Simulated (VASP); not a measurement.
# EuSi2Ir2 (P1) in VASP: single point with PBE

Aim: the single point of EuSi2Ir2 with PBE.

All numbers are computed with VASP 6.6.1; they aren't measurements. Logs are shortened: lines on timing, memory, paths and dates and some standing lists are left out, and cuts for length are marked.

## Step 1: The crystal as given

The typed cell holds 5 atoms: a = 4.112 Å, b = 4.127 Å, c = 6.093 Å, α = 67.53°, β = 66.94°, γ = 89.67°.

The cell was built by a generator and needn't be a form met in nature.

## Step 2: Single point, PBE, collinear spin, twin_end start

The input, INCAR:

```
SYSTEM = EuSi2Ir2
PREC = Accurate
ENCUT = 520
EDIFF = 1E-6
ISMEAR = 0
SIGMA = 0.2017
LREAL = .False.
LASPH = .True.
NELM = 150
ALGO = Normal
ISIF = 2
LWAVE = .False.
LCHARG = .False.
ISPIN = 2
MAGMOM = 7.24 -0.01 0 -0.01 0
LORBIT = 11
LMAXMIX = 6
GGA = PE
NBANDS = 34
```

The input, KPOINTS:

```
Automatic mesh
0
Gamma
  5 5 4
  0.5 0 0
```

The input, POSCAR:

```
EuSi2Ir2
1.0
    0.0103570000      4.1095730000     -0.1283280000
    4.1261720000      0.0103570000     -0.1020750000
    2.1948940000      2.2191620000     -5.2331650000
Eu Si Ir
1 2 2
Direct
    0.9951990000      0.9447760000      0.0165780000
    0.3586690000      0.3721350000      0.2619970000
    0.6185660000      0.6469650000      0.7298880000
    0.6915780000      0.2374440000      0.4681310000
    0.2619210000      0.7561330000      0.4810220000
```

Potentials or basis: VASP PAW PBE potentials, release 64 (Eu, Si, Ir).

On the command line:

```console
$ cat potpaw_PBE.64/Eu/POTCAR potpaw_PBE.64/Si/POTCAR potpaw_PBE.64/Ir/POTCAR > POTCAR
$ mpirun -np 1 vasp_std > vasp.out
```

OUTCAR:

```text
SYSTEM = EuSi2Ir2
   PREC = Accurate
   ENCUT = 520
   EDIFF = 1E-6
   ISMEAR = 0
   LREAL = .False.
   LASPH = .True.
   NELM = 150
   ISIF = 2
   ISPIN = 2
   LORBIT = 11
   GGA = PE

 ion  position               nearest neighbor table
   1  0.995  0.945  0.017-   4 2.98   2 3.00   2 3.01   3 3.04   5 3.06   4 3.21   4 3.23   5 3.25
                             3 3.28   3 3.28   2 3.33   5 3.40   5 3.46
   2  0.359  0.372  0.262-   4 2.14   5 2.32   5 2.38   4 2.49   3 2.73   1 3.00   1 3.01   1 3.33

   3  0.619  0.647  0.730-   4 2.29   5 2.42   5 2.42   4 2.68   2 2.73   1 3.04   1 3.28   1 3.28

   4  0.692  0.237  0.468-   2 2.14   3 2.29   2 2.49   5 2.62   3 2.68   5 2.77   1 2.98   5 3.07
                             1 3.21   5 3.23   1 3.23
   5  0.262  0.756  0.481-   2 2.32   2 2.38   3 2.42   3 2.42   4 2.62   4 2.77   1 3.06   4 3.07
                             4 3.23   1 3.25   1 3.40   1 3.46

  LATTYP: Found a triclinic cell.
 ALAT       =     4.1115891800
 B/A-ratio  =     1.4128297005
 C/A-ratio  =     2.5522693331
 COS(alpha) =     0.0011446543
 COS(beta)  =     0.6215485021
 COS(gamma) =     0.7036796362

  Lattice vectors:

 A1 = (  -0.0103570000,  -4.1095730000,   0.1283280000)
 A2 = (   4.1158150000,  -4.0992160000,   0.0262530000)
 A3 = (  -6.3314230000,  -6.3390920000,   5.4635680000)

Analysis of symmetry for initial positions (statically):
=====================================================================
 Subroutine PRICEL returns:
 Original cell was already a primitive cell.

 Routine SETGRP: Setting up the symmetry group for a
 triclinic supercell.

 Subroutine GETGRP returns: Found  1 space group operations
 (whereof  1 operations were pure point group operations)
 out of a pool of  2 trial point group operations.

The static configuration has the point symmetry C_1 .

Analysis of symmetry for dynamics (positions and initial velocities):
=====================================================================
 Subroutine PRICEL returns:
 Original cell was already a primitive cell.

 Routine SETGRP: Setting up the symmetry group for a
 triclinic supercell.

 Subroutine GETGRP returns: Found  1 space group operations
 (whereof  1 operations were pure point group operations)
 out of a pool of  2 trial point group operations.

The dynamic configuration has the point symmetry C_1 .

Analysis of structural, dynamic, and magnetic symmetry:
=====================================================================
 Subroutine PRICEL returns:
 Original cell was already a primitive cell.

 Routine SETGRP: Setting up the symmetry group for a
 triclinic supercell.

 Subroutine GETGRP returns: Found  1 space group operations
 (whereof  1 operations were pure point group operations)
 out of a pool of  2 trial point group operations.

The overall configuration has the point symmetry C_1 .

 Subroutine INISYM returns: Found  1 space group operations
 (whereof  1 operations are pure point group operations),
 and found     1 'primitive' translations

----------------------------------------------------------------------------------------

                                     Primitive cell

  volume of cell :      86.6467

  direct lattice vectors                    reciprocal lattice vectors
     0.010357000  4.109573000 -0.128328000     0.001988779  0.246621042  0.105415595
     4.126172000  0.010357000 -0.102075000     0.244917548  0.002625218  0.103836558
     2.194894000  2.219162000 -5.233165000    -0.004825985 -0.006098863 -0.195699331

  length of vectors
     4.111589180  4.127447389  6.093295953     0.268213238  0.266032945  0.195853809

  position of ions in fractional coordinates (direct lattice)
     0.995199000  0.944776000  0.016578000
     0.358669000  0.372135000  0.261997000
     0.618566000  0.646965000  0.729888000
     0.691578000  0.237444000  0.468131000
     0.261921000  0.756133000  0.481022000

  ion indices of the primitive-cell ions
   primitive index   ion index
                 1           1
                 2           2
                 3           3
                 4           4
                 5           5

----------------------------------------------------------------------------------------

 KPOINTS: Automatic mesh

Automatic generation of k-mesh.
 Grid dimensions read from file:
 generate k-points for:    5    5    4

 Generating k-lattice:

  Cartesian coordinates                     Fractional coordinates (reciprocal lattice)
     0.000397756  0.049324208  0.021083119     0.200000000  0.000000000 -0.000000000
     0.048983510  0.000525044  0.020767312     0.000000000  0.200000000  0.000000000
    -0.001206496 -0.001524716 -0.048924833     0.000000000  0.000000000  0.250000000

  Length of vectors
     0.053642648  0.053206589  0.048963452

  Shift w.r.t. Gamma in fractional coordinates (k-lattice)
     0.500000000  0.000000000  0.000000000

 Subroutine IBZKPT returns following result:
 ===========================================

 Found     51 irreducible k-points:

 Following reciprocal coordinates:
            Coordinates               Weight
  0.100000  0.000000  0.000000      2.000000
  0.300000  0.000000  0.000000      2.000000
  0.500000  0.000000  0.000000      1.000000
  0.100000  0.200000  0.000000      2.000000
  0.300000  0.200000  0.000000      2.000000
  0.500000  0.200000  0.000000      2.000000
[... 16 lines left out ...]
 -0.100000  0.200000  0.250000      2.000000
  0.100000  0.400000  0.250000      2.000000
 [... further k-points ...]
   k-points           NKPTS =     51   k-points in BZ     NKDIM =     51   number of bands    NBANDS=     34
   number of dos      NEDOS =    301   number of ions     NIONS =      5
   total plane-waves  NPLWV =  49152
   dimension x,y,z NGX =    32 NGY =   32 NGZ =   48
   dimension x,y,z NGXF=    64 NGYF=   64 NGZF=   96
   ions per type =               1   2   2
   NGX,Y,Z   is equivalent  to a cutoff of  12.94, 12.89, 13.10 a.u.
   NGXF,Y,Z  is equivalent  to a cutoff of  25.88, 25.78, 26.19 a.u.
 SYSTEM =  EuSi2Ir2
   PREC   = accura    normal or accurate (medium, high low for compatibility)
   ISTART =      0    job   : 0-new  1-cont  2-samecut
   ICHARG =      2    charge: 1-file 2-atom 10-const
   ISPIN  =      2    spin polarized calculation?
   LNONCOLLINEAR =      F non collinear calculations
   LSORBIT =      F    spin-orbit coupling
   LASPH  =      T    aspherical Exc in radial PAW
   ENCUT  =  520.0 eV  38.22 Ry    6.18 a.u.   7.64  7.67 11.33*2*pi/ulx,y,z
   NELM   =    150;   NELMIN=  2; NELMDL= -5     # of ELM steps
   EDIFF  = 0.1E-05   stopping-criterion for ELM
   LREAL  =      F    real-space projection
   EDIFFG = 0.1E-04   stopping-criterion for IOM
   NSW    =      0    number of steps for IOM
   IBRION =     -1    ionic relax: 0-MD 1-quasi-New 2-CG
   NFREE  =      0    steps in history (QN), initial steepest desc. (CG)
   ISIF   =      2    stress and relaxation
   ISYM   =      2    0-nonsym 1-usesym 2-fastsym
   POTIM  = 0.5000    time-step for ionic-motion
   TEBEG  =    0.0;   TEEND  =   0.0 temperature during run
   PSTRESS=    0.0 pullay stress
   NELECT =      43.0000    total number of electrons
   NUPDOWN=      -1.0000    fix difference up-down
   EMIN   =  10.00;   EMAX   =-10.00  energy-range for DOS
   EFERMI =   0.00;   METHOD = LEGACY
   ISMEAR =     0;   SIGMA  =   0.20  broadening in eV -4-tet -1-fermi 0-gaus
   EFERMI_NEDOS =   21; number of points for ismear=-14 and -15
   IALGO  =     38    algorithm
   IMIX   =      4    mixing-type and parameters
     AMIX     =   0.40;   BMIX     =  1.00
     AMIX_MAG =   1.60;   BMIX_MAG =  1.00
  volume/ion in A,a.u.               =      17.33       116.94
  Fermi-wavevector in a.u.,A,eV,Ry     =   1.296125  2.449322 22.856984  1.679941
  Thomas-Fermi vector in A             =   2.427601
   LORBIT       =     11    0 simple, 1 ext, 2 COOP (PROOUT), +10 PAW based schemes
   GGA     = PE    functional components
   LHFCALC =     F    Hartree Fock is set to
   AEXX    =    0.0000 exact exchange contribution
   IVDW    =     0    specifies the selected vdW correction
   LEPSILON=     F    determine dielectric tensor
   LRPA    =     F    only Hartree local field effects (RPA)
 spin polarized calculation
 Gauss-broadening in eV      SIGMA  =   0.20
  energy-cutoff  :      520.00
  volume of cell :       86.65
 maximum number of plane-waves:      2345
 NGX is ok and might be reduce to    32
   NGX = 15   NGY = 15   NGZ = 23

 number of electron      43.0000003 magnetization       6.8074887

 Free energy of the ion-electron system (eV)
  ---------------------------------------------------
  ext. energy  EPLUGINS =         0.00000000
  ---------------------------------------------------
  free energy    TOTEN  =       -43.40065859 eV

  energy without entropy =      -43.32908201  energy(sigma->0) =      -43.36487030

 E-fermi :   7.6338     XC(G=0): -11.7415

 val. band max:        7.6266436805   @ k =  -0.1000   0.4000   0.5000
 cond. band min:       7.6396313375   @ k =  -0.3000   0.4000   0.2500
 fundamental gap:      0.0129876570
 Fermi energy:         7.6338193096

 spin component 1

 k-point     1 :       0.1000    0.0000    0.0000
  band No.  band energies     occupation
      1     -33.4978      1.00000
      2     -12.2962      1.00000
      3     -12.2346      1.00000
      4     -12.2093      1.00000
      5      -3.8361      1.00000
      6      -1.1369      1.00000
[... 25 lines left out ...]
     32      12.2909      0.00000
     33      12.9164      0.00000

 k-point     2 :       0.3000    0.0000    0.0000
  band No.  band energies     occupation
      1     -33.4940      1.00000
      2     -12.3677      1.00000
      3     -12.2683      1.00000
      4     -12.2025      1.00000
      5      -2.9517      1.00000
      6      -1.0670      1.00000
[... 25 lines left out ...]
     32      12.9283      0.00000
     33      13.2623      0.00000
[... 754 lines left out ...]
     32      12.4244      0.00000
     33      13.0039      0.00000

 k-point    24 :       0.1000    0.4000    0.2500
  band No.  band energies     occupation
      1     -33.4924      1.00000
      2     -12.3930      1.00000
      3     -12.2768      1.00000
      4     -12.2056      1.00000
      5      -2.5198      1.00000
      6      -1.0752      1.00000
[... 25 lines left out ...]
     32      12.5577      0.00000
     33      13.0757      0.00000

 [... further k-points ...]

 spin component 2

 k-point     1 :       0.1000    0.0000    0.0000
  band No.  band energies     occupation
      1     -30.5054      1.00000
      2     -10.1986      1.00000
      3     -10.0933      1.00000
      4     -10.0588      1.00000
      5      -3.7761      1.00000
      6      -1.1290      1.00000
[... 25 lines left out ...]
     32      13.1191      0.00000
     33      13.5906      0.00000

 k-point     2 :       0.3000    0.0000    0.0000
  band No.  band energies     occupation
      1     -30.5003      1.00000
      2     -10.2832      1.00000
      3     -10.1611      1.00000
      4     -10.0453      1.00000
      5      -2.8655      1.00000
      6      -1.0495      1.00000
[... 25 lines left out ...]
     32      13.1344      0.00000
     33      13.9316      0.00000
[... 754 lines left out ...]
     32      13.1375      0.00000
     33      13.5949      0.00000

 k-point    24 :       0.1000    0.4000    0.2500
  band No.  band energies     occupation
      1     -30.4981      1.00000
      2     -10.3106      1.00000
      3     -10.1715      1.00000
      4     -10.0540      1.00000
      5      -2.4342      1.00000
      6      -1.0616      1.00000
[... 25 lines left out ...]
     32      13.2525      0.00000
     33      13.5878      0.00000

 [... further k-points ...]

 [bands above 33 left out]

------------------------ aborting loop because EDIFF is reached ----------------------------------------

  FORCE on cell =-STRESS in cart. coord.  units (eV):
  Direction    XX          YY          ZZ          XY          YZ          ZX
  --------------------------------------------------------------------------------------
  -------------------------------------------------------------------------------------
  Total        5.9020530      7.4186785      5.0425842      0.4644267     -1.4759369      4.3634846
  in kB      109.1344203    137.1782298     93.2420481      8.5876785    -27.2914381     80.6848676
  external PRESSURE =     113.1848994 kB  Pullay stress =       0.0000000 kB

 VOLUME and BASIS-vectors are now :
 -----------------------------------------------------------------------------
  energy-cutoff  :      520.00
  volume of cell :       86.65
      direct lattice vectors                 reciprocal lattice vectors
     0.010357000  4.109573000 -0.128328000     0.001988779  0.246621042  0.105415595
     4.126172000  0.010357000 -0.102075000     0.244917548  0.002625218  0.103836558
     2.194894000  2.219162000 -5.233165000    -0.004825985 -0.006098863 -0.195699331

 POSITION                                       TOTAL-FORCE (eV/Angst)
 -----------------------------------------------------------------------------------
      3.94500      4.13642     -0.31091         1.135123     -0.075693      1.333724
      2.11426      2.05924     -1.45509        -0.073991     -3.408585      2.977144
      4.27792      4.16848     -3.96504        -1.845132      0.302563     -1.025707
      2.01440      3.88341     -2.56279         2.286542      5.860589     -2.151735
      4.17844      2.15168     -2.62806        -1.502542     -2.678874     -1.133426
 -----------------------------------------------------------------------------------
    total drift:                               -0.000438     -0.000033     -0.000276

  FREE ENERGIE OF THE ION-ELECTRON SYSTEM (eV)
  ---------------------------------------------------
  free  energy   TOTEN  =       -43.4006585928 eV

  energy  without entropy=      -43.3290820071  energy(sigma->0) =      -43.36487030

 total charge

# of ion       s       p       d       f       tot
--------------------------------------------------
    1        2.044   5.752   0.456   6.504  14.757
    2        0.761   0.954   0.000   0.000   1.715
    3        0.755   0.876   0.000   0.000   1.631
    4        0.716   0.720   7.326   0.000   8.763
    5        0.691   0.710   7.241   0.000   8.642
--------------------------------------------------
tot          4.967   9.012  15.024   6.504  35.507

 magnetization (x)

# of ion       s       p       d       f       tot
--------------------------------------------------
    1       -0.011  -0.104   0.093   6.452   6.429
    2       -0.005  -0.003   0.000   0.000  -0.009
    3       -0.005  -0.001   0.000   0.000  -0.006
    4       -0.003   0.008  -0.008   0.000  -0.004
    5       -0.003   0.006  -0.001   0.000   0.001
--------------------------------------------------
tot         -0.028  -0.096   0.084   6.452   6.412
```

Wall time 6.6 min (1 thread of Intel Xeon 6975P-C (Granite Rapids), shared host); peak memory 0.43 GiB.

Results:

| Item | Value |
| --- | --- |
| Free energy | -43.4007 eV |
| Pressure | 11.3 GPa |
| Largest force | 6.649 eV/Å |
| Band gap on the k mesh | none (metal or under the smearing width) |
| Net moment | 6.81 μB per cell |
| Site moments | Eu +6.43; Si -0.01; Ir -0.00, +0.00 μB |
| Valence electrons inside the program's atomic spheres | Eu 14.76; Si 1.72, 1.63; Ir 8.76, 8.64 |

Forces on the atoms (eV/Å):
```
Eu   1.135 -0.076  1.334
Si  -0.074 -3.409  2.977
Si  -1.845  0.303 -1.026
Ir   2.287  5.861 -2.152
Ir  -1.503 -2.679 -1.133
```

Stress tensor (GPa, compression positive):
```
10.91  0.86  8.07
 0.86 13.72 -2.73
 8.07 -2.73  9.32
```

Caveat: without U or exact exchange the f levels are misplaced, which can shift volumes; forces of over 1 eV/Å show positions far from the minimum, so gaps and moduli don't describe the material at rest. Spin-orbit coupling is left out, which matters for the levels of Eu, Ir.
